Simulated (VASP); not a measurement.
# GaWN3 (Pm-3m) in VASP: single point with PBEsol

Aim: the single point of GaWN3 with PBEsol.

Everything below comes from runs of VASP 6.6.1. Logs are shortened: lines on timing, memory, paths and dates and some standing lists are left out, and cuts for length are marked.

## 1. The cell of the first run

The structure is cubic, space group Pm-3m (No. 221). The conventional cell has a = 3.953 Å, b = 3.953 Å, c = 3.953 Å, α = 90.00°, β = 90.00°, γ = 90.00°. Ga (site symmetry m-3m) has 12 N at 2.79 Å and 8 W at 3.42 Å within 3.7 Å. W (site symmetry m-3m) has 6 N at 1.98 Å within 2.6 Å. N (site symmetry 4/mmm) has 2 W at 1.98 Å within 2.6 Å.

## 2. Single point, PBEsol

File INCAR:

```
  PREC = Accurate
  ENCUT = 520
  EDIFF = 1E-6
  ISMEAR = -1
  SIGMA = 0.03
  LREAL = False
  LASPH = True
  NELM = 80
  ALGO = Normal
  ISIF = 2
  LWAVE = False
  LCHARG = False
  GGA = PS
  NBANDS = 53
```

File KPOINTS:

```
regular mesh
0
Gamma
  4 4 4
```

File POSCAR:

```
GaWN3
1.0
    0.0000000000      3.9525126069      3.9525126069
    3.9525126069      0.0000000000      3.9525126069
    3.9525126069      3.9525126069      0.0000000000
Ga W N
2 2 6
Direct
    0.2500000000      0.2500000000      0.2500000000
    0.7500000000      0.7500000000      0.7500000000
    0.5000000000      0.5000000000      0.5000000000
    0.0000000000      0.0000000000      0.0000000000
    0.2499999974      0.2499999974      0.7500000026
    0.2499999974      0.7500000026      0.7500000026
    0.7500000026      0.7500000026      0.2499999974
    0.2499999974      0.7500000026      0.2499999974
    0.7500000026      0.2499999974      0.7500000026
    0.7500000026      0.2499999974      0.2499999974
```

Potentials or basis: VASP PAW PBE potentials, release 64 (Ga_d, W_sv, N).

Launch:

```
$ cat potpaw_PBE.64/Ga_d/POTCAR potpaw_PBE.64/W_sv/POTCAR potpaw_PBE.64/N/POTCAR > POTCAR
$ mpirun -np 1 vasp_std > vasp.out
```

OUTCAR:

```text
PREC = Accurate
   ENCUT = 520
   EDIFF = 1E-6
   ISMEAR = -1
   LREAL = False
   LASPH = True
   NELM = 80
   ISIF = 2
   GGA = PS

 ion  position               nearest neighbor table
   1  0.250  0.250  0.250-
   2  0.750  0.750  0.750-
   3  0.500  0.500  0.500-   5 1.98   6 1.98   7 1.98   8 1.98   9 1.98  10 1.98
   4  0.000  0.000  0.000-   5 1.98   6 1.98   7 1.98   8 1.98   9 1.98  10 1.98
   5  0.250  0.250  0.750-   4 1.98   3 1.98
   6  0.250  0.750  0.750-   4 1.98   3 1.98
   7  0.750  0.750  0.250-   4 1.98   3 1.98
   8  0.250  0.750  0.250-   4 1.98   3 1.98
   9  0.750  0.250  0.750-   4 1.98   3 1.98
  10  0.750  0.250  0.250-   4 1.98   3 1.98

  LATTYP: Found a face centered cubic cell.
 ALAT       =     7.9050252138

  Lattice vectors:

 A1 = (   0.0000000000,   3.9525126069,   3.9525126069)
 A2 = (   3.9525126069,   0.0000000000,   3.9525126069)
 A3 = (   3.9525126069,   3.9525126069,   0.0000000000)

Analysis of symmetry for initial positions (statically):
=====================================================================
 Subroutine PRICEL returns following result:

  LATTYP: Found a simple cubic cell.
 ALAT       =     3.9525126069

  Lattice vectors:

 A1 = (  -3.9525126069,   0.0000000000,   0.0000000000)
 A2 = (   0.0000000000,   0.0000000000,   3.9525126069)
 A3 = (   0.0000000000,   3.9525126069,   0.0000000000)

   2 primitive cells build up your supercell.

 Routine SETGRP: Setting up the symmetry group for a
 face centered cubic supercell.

 Subroutine GETGRP returns: Found 48 space group operations
 (whereof 48 operations were pure point group operations)
 out of a pool of 48 trial point group operations.

The static configuration has the point symmetry O_h .

Analysis of symmetry for dynamics (positions and initial velocities):
=====================================================================
 Subroutine PRICEL returns following result:

  LATTYP: Found a simple cubic cell.
 ALAT       =     3.9525126069

  Lattice vectors:

 A1 = (  -3.9525126069,   0.0000000000,   0.0000000000)
 A2 = (   0.0000000000,   0.0000000000,   3.9525126069)
 A3 = (   0.0000000000,   3.9525126069,   0.0000000000)

   2 primitive cells build up your supercell.

 Routine SETGRP: Setting up the symmetry group for a
[... 98 lines left out ...]
   NSW    =      0    number of steps for IOM
   IBRION =     -1    ionic relax: 0-MD 1-quasi-New 2-CG
   NFREE  =      0    steps in history (QN), initial steepest desc. (CG)
   ISIF   =      2    stress and relaxation
   ISYM   =      2    0-nonsym 1-usesym 2-fastsym
   POTIM  = 0.5000    time-step for ionic-motion
   TEBEG  =    0.0;   TEEND  =   0.0 temperature during run
   PSTRESS=    0.0 pullay stress
   NELECT =      84.0000    total number of electrons
   NUPDOWN=      -1.0000    fix difference up-down
   EMIN   =  10.00;   EMAX   =-10.00  energy-range for DOS
   EFERMI =   0.00;   METHOD = LEGACY
   ISMEAR =    -1;   SIGMA  =   0.03  broadening in eV -4-tet -1-fermi 0-gaus
   EFERMI_NEDOS =   21; number of points for ismear=-14 and -15
   IALGO  =     38    algorithm
   IMIX   =      4    mixing-type and parameters
     AMIX     =   0.40;   BMIX     =  1.00
     AMIX_MAG =   1.60;   BMIX_MAG =  1.00
  volume/ion in A,a.u.               =      12.35        83.34
  Fermi-wavevector in a.u.,A,eV,Ry     =   1.439742  2.720718 28.202931  2.072857
  Thomas-Fermi vector in A             =   2.558564
   LORBIT       =      0    0 simple, 1 ext, 2 COOP (PROOUT), +10 PAW based schemes
   GGA     = PS    functional components
   LHFCALC =     F    Hartree Fock is set to
   AEXX    =    0.0000 exact exchange contribution
   IVDW    =     0    specifies the selected vdW correction
   LEPSILON=     F    determine dielectric tensor
   LRPA    =     F    only Hartree local field effects (RPA)
 non-spin polarized calculation
  energy-cutoff  :      520.00
  volume of cell :      123.50
 maximum number of plane-waves:      3383
 NGX is ok and might be reduce to    42
   NGX = 21   NGY = 21   NGZ = 21

 number of electron      83.9999996 magnetization

 Free energy of the ion-electron system (eV)
  ---------------------------------------------------
  ext. energy  EPLUGINS =         0.00000000
  ---------------------------------------------------
  free energy    TOTEN  =       -81.26318786 eV

  energy without entropy =      -81.24943375  energy(sigma->0) =      -81.25631080

 E-fermi :   5.2485     XC(G=0): -11.7934

 val. band max:        5.2396592479   @ k =   0.5000   0.0000   0.0000
 cond. band min:       5.3148872612   @ k =   0.0000   0.0000   0.0000
 fundamental gap:      0.0752280133
 Fermi energy:         5.2484759091

 k-point     1 :       0.0000    0.0000    0.0000
  band No.  band energies     occupation
      1     -69.0318      2.00000
      2     -69.0304      2.00000
      3     -33.3278      2.00000
      4     -33.3278      2.00000
      5     -33.3278      2.00000
      6     -33.2994      2.00000
[... 437 lines left out ...]
     52      10.1721      0.00000
     53      10.6361      0.00000

------------------------ aborting loop because EDIFF is reached ----------------------------------------

  FORCE on cell =-STRESS in cart. coord.  units (eV):
  Direction    XX          YY          ZZ          XY          YZ          ZX
  --------------------------------------------------------------------------------------
  -------------------------------------------------------------------------------------
  Total        0.4749075      0.4749075      0.4749075      0.0000000     -0.0000000      0.0000000
  in kB        6.1612640      6.1612640      6.1612640      0.0000000     -0.0000000      0.0000000
  external PRESSURE =       6.1612640 kB  Pullay stress =       0.0000000 kB

 VOLUME and BASIS-vectors are now :
 -----------------------------------------------------------------------------
  energy-cutoff  :      520.00
  volume of cell :      123.50
      direct lattice vectors                 reciprocal lattice vectors
     0.000000000  3.952512607  3.952512607    -0.126501810  0.126501810  0.126501810
     3.952512607  0.000000000  3.952512607     0.126501810 -0.126501810  0.126501810
     3.952512607  3.952512607  0.000000000     0.126501810  0.126501810 -0.126501810

 POSITION                                       TOTAL-FORCE (eV/Angst)
 -----------------------------------------------------------------------------------
      1.97626      1.97626      1.97626         0.000000      0.000000      0.000000
      5.92877      5.92877      5.92877         0.000000     -0.000000      0.000000
      3.95251      3.95251      3.95251        -0.000000     -0.000000      0.000000
      0.00000      0.00000      0.00000        -0.000000     -0.000000      0.000000
      3.95251      3.95251      1.97626        -0.000000     -0.000000     -0.000000
      5.92877      3.95251      3.95251         0.000000     -0.000000      0.000000
      3.95251      3.95251      5.92877        -0.000000     -0.000000     -0.000000
      3.95251      1.97626      3.95251        -0.000000     -0.000000      0.000000
      3.95251      5.92877      3.95251        -0.000000      0.000000      0.000000
      1.97626      3.95251      3.95251        -0.000000     -0.000000      0.000000
 -----------------------------------------------------------------------------------
    total drift:                               -0.000000     -0.000000      0.000000

  FREE ENERGIE OF THE ION-ELECTRON SYSTEM (eV)
  ---------------------------------------------------
  free  energy   TOTEN  =       -81.2631878565 eV

  energy  without entropy=      -81.2494337459  energy(sigma->0) =      -81.25631080
```

OSZICAR:

```text
N       E                     dE             d eps       ncg     rms          rms(c)
DAV:   1     0.103054778414E+04    0.10305E+04   -0.40693E+04   987   0.227E+03
DAV:   2     0.693034626202E+02   -0.96124E+03   -0.91828E+03   944   0.681E+02
DAV:   3    -0.846325728117E+02   -0.15394E+03   -0.14700E+03  1019   0.205E+02
DAV:   4    -0.962409572107E+02   -0.11608E+02   -0.11400E+02  1057   0.570E+01
DAV:   5    -0.966332764056E+02   -0.39232E+00   -0.39036E+00  1160   0.101E+01    0.613E+01
DAV:   6    -0.843587412956E+02    0.12275E+02   -0.13731E+02  1164   0.490E+01    0.182E+01
DAV:   7    -0.817032923594E+02    0.26554E+01   -0.16560E+01  1127   0.208E+01    0.174E+01
DAV:   8    -0.812987752014E+02    0.40452E+00   -0.18902E+00  1195   0.124E+01    0.173E+00
DAV:   9    -0.812692169412E+02    0.29558E-01   -0.29999E-01  1221   0.550E+00    0.105E+00
DAV:  10    -0.812625626748E+02    0.66543E-02   -0.59246E-02  1294   0.218E+00    0.320E-01
DAV:  11    -0.812634833919E+02   -0.92072E-03   -0.16389E-02  1016   0.575E-01    0.143E-01
DAV:  12    -0.812633299341E+02    0.15346E-03   -0.23749E-03  1161   0.303E-01    0.934E-02
DAV:  13    -0.812631961065E+02    0.13383E-03   -0.31328E-04  1017   0.116E-01    0.374E-02
DAV:  14    -0.812631882974E+02    0.78091E-05   -0.55058E-05  1262   0.700E-02    0.189E-02
DAV:  15    -0.812631878565E+02    0.44092E-06   -0.84525E-06  1150   0.225E-02
   1 F= -.81263188E+02 E0= -.81256311E+02  d E =-.137541E-01
```

stdout:

```text
POSCAR found type information on POSCAR GaW N
 POSCAR found :  3 types and      10 ions
 scaLAPACK will be used
 -----------------------------------------------------------------------------
|                                                                             |
|                                                                             |
|     You enforced a specific xc type in the INCAR file but a different       |
|     I HOPE YOU KNOW WHAT YOU ARE DOING!                                     |
|                                                                             |
 -----------------------------------------------------------------------------

 LDA part: xc-table for (Slater+PW92), standard interpolation
 POSCAR, INCAR and KPOINTS ok, starting setup
 FFT: planning ... GRIDC
 FFT: planning ... GRID_SOFT
 FFT: planning ... GRID
 WAVECAR not read
 entering main loop
```

It took 78 s on 1 thread of AMD EPYC 7R13 (Zen 3), shared host; peak memory 0.24 GiB.

Results:

```
Free energy            : -81.2632 eV
Pressure               : 0.6 GPa
Band gap on the k mesh : zero (bands 42 and 43 overlap by 0.44 eV)
```

Caveat: the PAW data sets were made with another functional, which shifts forces and pressure a little; spin-orbit coupling is left out, which moves the levels of the heavy elements.

The gap in the log of VASP goes by the Fermi energy; the results here count the filled bands.